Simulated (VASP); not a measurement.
Method: TPSS meta-GGA, VASP's PBE PAW potentials (set 64) (plane waves; VASP).

A VASP calculation is set up with these files.

### KPOINTS
```
Automatic mesh
0
G
  7 7 7
0 0 0
```

INCAR:
```
! general
SYSTEM =CdTe
PREC   =Accurate
ENCUT  =520
LREAL  =F
LASPH  =T

! electronic loop
EDIFF  =1E-7
NELM   =100
ALGO   =Normal
LMAXMIX=4
LMIXTAU=T

! smearing
ISMEAR =0
SIGMA  =0.05

! functional
METAGGA=TPSS

! ions
ISIF   =2

! output
LWAVE  =F
LCHARG =F
```

### POSCAR
```
CdTe
1
    0.0000000000     3.2388573593     3.2388573593
    3.2388573593     0.0000000000     3.2388573593
    3.2388573593     3.2388573593     0.0000000000
Cd Te
1 1
Direct
  0.0000000000   0.0000000000   0.0000000000
  0.2500000000   0.2500000000   0.2500000000
```

POTCAR, in this order: Cd Te (PBE.64 set). Program: vasp_std.

Output of the run:

OUTCAR:
```
 ion  position               nearest neighbor table
   1  0.000  0.000  0.000-   2 2.80   2 2.80   2 2.80   2 2.80
   2  0.250  0.250  0.250-   1 2.80   1 2.80   1 2.80   1 2.80
  LATTYP: Found a face centered cubic cell.
 ALAT       =     6.4777147186
 Subroutine PRICEL returns:
 Original cell was already a primitive cell.
 Subroutine GETGRP returns: Found 24 space group operations
The static configuration has the point symmetry T_d .
The dynamic configuration has the point symmetry T_d .
 Subroutine INISYM returns: Found 24 space group operations
 Subroutine IBZKPT returns following result:
 Found     20 irreducible k-points:

 Following reciprocal coordinates:
            Coordinates               Weight
  0.000000  0.000000  0.000000      1.000000
  0.142857  0.000000  0.000000      8.000000
  0.285714  0.000000  0.000000      8.000000
  0.428571  0.000000  0.000000      8.000000
  0.142857  0.142857  0.000000      6.000000
  0.285714  0.142857  0.000000     24.000000
  0.428571  0.142857  0.000000     24.000000
 -0.428571  0.142857  0.000000     24.000000
 -0.285714  0.142857  0.000000     24.000000
 -0.142857  0.142857  0.000000     12.000000
  0.285714  0.285714  0.000000      6.000000
  0.428571  0.285714  0.000000     24.000000
 -0.428571  0.285714  0.000000     24.000000
 -0.285714  0.285714  0.000000     12.000000
  0.428571  0.428571  0.000000      6.000000
 -0.428571  0.428571  0.000000     12.000000
  0.428571  0.285714  0.142857     24.000000
 -0.428571  0.285714  0.142857     48.000000
 -0.428571  0.428571  0.142857     24.000000
 -0.285714  0.428571  0.142857     24.000000
   k-points           NKPTS =     20   k-points in BZ     NKDIM =     20   number of bands    NBANDS=     13
   number of dos      NEDOS =    301   number of ions     NIONS =      2
   total plane-waves  NPLWV =  46656
   dimension x,y,z NGX =    36 NGY =   36 NGZ =   36
   dimension x,y,z NGXF=    72 NGYF=   72 NGZF=   72
   ions per type =               1   1
   PREC   = accura    normal or accurate (medium, high low for compatibility)
   ISTART =      0    job   : 0-new  1-cont  2-samecut
   ICHARG =      2    charge: 1-file 2-atom 10-const
   ISPIN  =      1    spin polarized calculation?
   LNONCOLLINEAR =      F non collinear calculations
   LSORBIT =      F    spin-orbit coupling
   INIWAV =      1    electr: 0-lowe 1-rand  2-diag
   ENCUT  =  520.0 eV  38.22 Ry    6.18 a.u.   8.52  8.52  8.52*2*pi/ulx,y,z
   NELM   =    100;   NELMIN=  2; NELMDL= -5     # of ELM steps
   EDIFF  = 0.1E-06   stopping-criterion for ELM
   LREAL  =      F    real-space projection
   NLSPLINE    = F    spline interpolate recip. space projectors
   LMAXMIX     =    4 max onsite mixed and CHGCAR
   VOSKOWN=      0    Vosko Wilk Nusair interpolation
   EDIFFG = 0.1E-05   stopping-criterion for IOM
   NSW    =      0    number of steps for IOM
   NBLOCK =      1;   KBLOCK =      1    inner block; outer block
   IBRION =     -1    ionic relax: 0-MD 1-quasi-New 2-CG
   NFREE  =      0    steps in history (QN), initial steepest desc. (CG)
   ISIF   =      2    stress and relaxation
   ISYM   =      2    0-nonsym 1-usesym 2-fastsym
   TEIN   =    0.0    initial temperature
   TEBEG  =    0.0;   TEEND  =   0.0 temperature during run
   SMASS  =  -3.00    Nose mass-parameter (am)
   PSTRESS=    0.0 pullay stress
   NELECT =      18.0000    total number of electrons
   EFERMI =   0.00;   METHOD = LEGACY
   ISMEAR =     0;   SIGMA  =   0.05  broadening in eV -4-tet -1-fermi 0-gaus
   IALGO  =     38    algorithm
   LDIAG  =      T    sub-space diagonalisation (order eigenvalues)
   IMIX   =      4    mixing-type and parameters
     AMIX     =   0.40;   BMIX     =  1.00
     AMIX_MAG =   1.60;   BMIX_MAG =  1.00
...
```

### OSZICAR
```
       N       E                     dE             d eps       ncg     rms          rms(c)
DAV:   1     0.826778971529E+02    0.82678E+02   -0.86550E+03   528   0.122E+03
DAV:   2    -0.200022618957E+02   -0.10268E+03   -0.98864E+02   575   0.278E+02
DAV:   3    -0.238395051641E+02   -0.38372E+01   -0.38285E+01   630   0.565E+01
DAV:   4    -0.238727152420E+02   -0.33210E-01   -0.33207E-01   678   0.479E+00
DAV:   5    -0.238728847585E+02   -0.16952E-03   -0.16952E-03   623   0.277E-01    0.591E+00
DAV:   6    -0.207266650588E+02    0.31462E+01   -0.33290E+00   520   0.279E+01    0.552E+00
DAV:   7    -0.209053959502E+02   -0.17873E+00   -0.31413E-01   520   0.711E+00    0.338E+00
DAV:   8    -0.205938387691E+02    0.31156E+00   -0.11558E+00   520   0.129E+01    0.114E+00
DAV:   9    -0.207289945603E+02   -0.13516E+00   -0.68527E-01   520   0.107E+01    0.706E-01
DAV:  10    -0.208514500681E+02   -0.12246E+00   -0.23327E-02   570   0.171E+00    0.530E-01
DAV:  11    -0.503915535377E+06   -0.50389E+06   -0.47582E+06   736   0.174E+03    0.347E+02
DAV:  12     0.150251633203E+03    0.50407E+06   -0.21740E+04   614   0.141E+03    0.488E+02
DAV:  13    -0.775621969647E+01   -0.15801E+03   -0.13585E+03   661   0.269E+02    0.302E+01
DAV:  14    -0.205108419175E+02   -0.12755E+02   -0.11824E+02   705   0.841E+01    0.243E+00
DAV:  15    -0.209255992879E+02   -0.41476E+00   -0.21424E+00   560   0.145E+01    0.361E+00
DAV:  16    -0.208905610951E+02    0.35038E-01   -0.53030E-02   605   0.217E+00    0.308E+00
DAV:  17    -0.208769815862E+02    0.13580E-01   -0.25702E-02   540   0.150E+00    0.224E+00
DAV:  18    -0.208925213043E+02   -0.15540E-01   -0.12387E-02   545   0.130E+00    0.193E+00
DAV:  19    -0.208963142682E+02   -0.37930E-02   -0.72615E-04   570   0.311E-01    0.180E+00
DAV:  20    -0.208951704693E+02    0.11438E-02   -0.34405E-04   550   0.198E-01    0.149E+00
DAV:  21    -0.208995160140E+02   -0.43455E-02   -0.37205E-04   530   0.229E-01    0.124E+00
DAV:  22    -0.208992060783E+02    0.30994E-03   -0.20743E-04   525   0.176E-01    0.109E+00
DAV:  23    -0.209093616504E+02   -0.10156E-01   -0.19956E-03   520   0.482E-01    0.469E-01
DAV:  24    -0.209066177354E+02    0.27439E-02   -0.76023E-03   520   0.814E-01    0.397E-01
DAV:  25    -0.209082722258E+02   -0.16545E-02   -0.89701E-05   590   0.114E-01    0.388E-01
DAV:  26    -0.209061722929E+02    0.20999E-02   -0.23724E-04   520   0.201E-01    0.367E-01
DAV:  27    -0.209080951374E+02   -0.19228E-02   -0.48266E-04   520   0.276E-01    0.352E-01
DAV:  28    -0.209081908429E+02   -0.95705E-04   -0.12682E-05   540   0.454E-02    0.350E-01
DAV:  29    -0.209082359992E+02   -0.45156E-04   -0.44882E-05   520   0.902E-02    0.343E-01
DAV:  30    -0.209083409572E+02   -0.10496E-03   -0.61172E-06   520   0.334E-02    0.341E-01
DAV:  31    -0.209083078160E+02    0.33141E-04   -0.23566E-06   520   0.199E-02    0.341E-01
DAV:  32    -0.209083812816E+02   -0.73466E-04   -0.25751E-06   520   0.212E-02    0.339E-01
DAV:  33    -0.209083791516E+02    0.21300E-05   -0.18944E-07   590   0.520E-03    0.339E-01
DAV:  34    -0.209083873550E+02   -0.82034E-05   -0.29720E-07   525   0.709E-03    0.338E-01
DAV:  35    -0.209083785082E+02    0.88468E-05   -0.39071E-07   520   0.696E-03    0.336E-01
DAV:  36    -0.209083774882E+02    0.10200E-05   -0.17910E-07   514   0.517E-03    0.334E-01
DAV:  37    -0.209083672804E+02    0.10208E-04   -0.24097E-07   520   0.576E-03    0.334E-01
DAV:  38    -0.209083891813E+02   -0.21901E-04   -0.12138E-06   520   0.129E-02    0.328E-01
DAV:  39    -0.209084113305E+02   -0.22149E-04   -0.29032E-06   520   0.191E-02    0.313E-01
DAV:  40    -0.209085344618E+02   -0.12313E-03   -0.77157E-06   520   0.353E-02    0.267E-01
DAV:  41    -0.209088206427E+02   -0.28618E-03   -0.22471E-05   520   0.540E-02    0.196E-01
DAV:  42    -0.209090882583E+02   -0.26762E-03   -0.20550E-05   520   0.392E-02    0.144E-01
DAV:  43    -0.209092670480E+02   -0.17879E-03   -0.95170E-06   555   0.295E-02    0.102E-01
DAV:  44    -0.209093994301E+02   -0.13238E-03   -0.59560E-06   520   0.210E-02    0.791E-02
DAV:  45    -0.209094489968E+02   -0.49567E-04   -0.10737E-06   570   0.115E-02    0.714E-02
DAV:  46    -0.209094741055E+02   -0.25109E-04   -0.18878E-07   529   0.557E-03    0.705E-02
DAV:  47    -0.209094698805E+02    0.42250E-05   -0.15941E-07   509   0.430E-03    0.699E-02
DAV:  48    -0.209094719102E+02   -0.20296E-05   -0.50912E-08   415   0.229E-03    0.696E-02
DAV:  49    -0.209094655673E+02    0.63428E-05   -0.35175E-08   365   0.194E-03    0.694E-02
DAV:  50    -0.209094640382E+02    0.15292E-05   -0.90175E-09   280   0.119E-03    0.694E-02
DAV:  51    -0.209094638391E+02    0.19902E-06   -0.39951E-09   265   0.695E-04    0.696E-02
DAV:  52    -0.209094628177E+02    0.10214E-05   -0.11288E-09   275   0.359E-04    0.696E-02
DAV:  53    -0.209094568781E+02    0.59396E-05   -0.10342E-08   350   0.861E-04    0.696E-02
DAV:  54    -0.209094558712E+02    0.10069E-05   -0.13954E-09   275   0.386E-04    0.695E-02
DAV:  55    -0.209094561432E+02   -0.27206E-06   -0.90354E-10   275   0.322E-04    0.696E-02
DAV:  56    -0.209062926324E+02    0.31635E-02   -0.92085E-04   520   0.286E-01    0.793E-02
DAV:  57    -0.209058436436E+02    0.44899E-03   -0.25906E-05   620   0.465E-02    0.692E-02
DAV:  58    -0.209065319130E+02   -0.68827E-03   -0.22886E-05   520   0.546E-02    0.623E-02
DAV:  59    -0.209073726380E+02   -0.84073E-03   -0.26513E-04   520   0.209E-01    0.532E-02
DAV:  60    -0.209075734730E+02   -0.20083E-03   -0.16767E-05   590   0.443E-02    0.510E-02
DAV:  61    -0.208698745474E+02    0.37699E-01   -0.65427E+02   520   0.209E+04    0.359E-02
DAV:  62    -0.209082761613E+02   -0.38402E-01   -0.22491E-01   520   0.664E+00    0.258E-02
DAV:  63    -0.209078941622E+02    0.38200E-03   -0.56061E-04   520   0.298E-01    0.155E-02
DAV:  64    -0.209077979254E+02    0.96237E-04   -0.51762E-05   585   0.712E-02    0.174E-02
DAV:  65    -0.209080217169E+02   -0.22379E-03   -0.39509E-05   520   0.887E-02    0.661E-03
DAV:  66    -0.209080813312E+02   -0.59614E-04   -0.34325E-05   520   0.493E-02    0.452E-03
DAV:  67    -0.209080849146E+02   -0.35834E-05   -0.14298E-06   620   0.137E-02    0.753E-04
DAV:  68    -0.209080854371E+02   -0.52255E-06   -0.20304E-07   504   0.523E-03    0.461E-04
DAV:  69    -0.209080851884E+02    0.24878E-06   -0.10650E-07   490   0.431E-03    0.190E-04
DAV:  70    -0.209080854349E+02   -0.24653E-06   -0.47620E-08   360   0.224E-03    0.154E-04
DAV:  71    -0.209080854203E+02    0.14577E-07   -0.65712E-09   265   0.981E-04
   1 F= -.20908085E+02 E0= -.20908085E+02  d E =-.772206E-12
```

OUTCAR:
```
------------------------ aborting loop because EDIFF is reached ----------------------------------------
  FORCE on cell =-STRESS in cart. coord.  units (eV):
  Direction    XX          YY          ZZ          XY          YZ          ZX
  --------------------------------------------------------------------------------------
  Total        1.0556233      1.0556233      1.0556233      0.0000000      0.0000000     -0.0000000
  in kB       24.8893797     24.8893797     24.8893797      0.0000000      0.0000000     -0.0000000
  external PRESSURE =      24.8893797 kB  Pullay stress =       0.0000000 kB
  volume of cell :       67.95
      direct lattice vectors                 reciprocal lattice vectors
     0.000000000  3.238857359  3.238857359    -0.154375431  0.154375431  0.154375431
     3.238857359  0.000000000  3.238857359     0.154375431 -0.154375431  0.154375431
     3.238857359  3.238857359  0.000000000     0.154375431  0.154375431 -0.154375431
  FREE ENERGIE OF THE ION-ELECTRON SYSTEM (eV)
  ---------------------------------------------------
  free  energy   TOTEN  =       -20.9080854203 eV

  energy  without entropy=      -20.9080854203  energy(sigma->0) =      -20.90808542
```
(Selected blocks of OUTCAR.)

The compound is CdTe in the zinc blende structure. This cell is one point of a volume scan, at 0.94 of the reference volume.
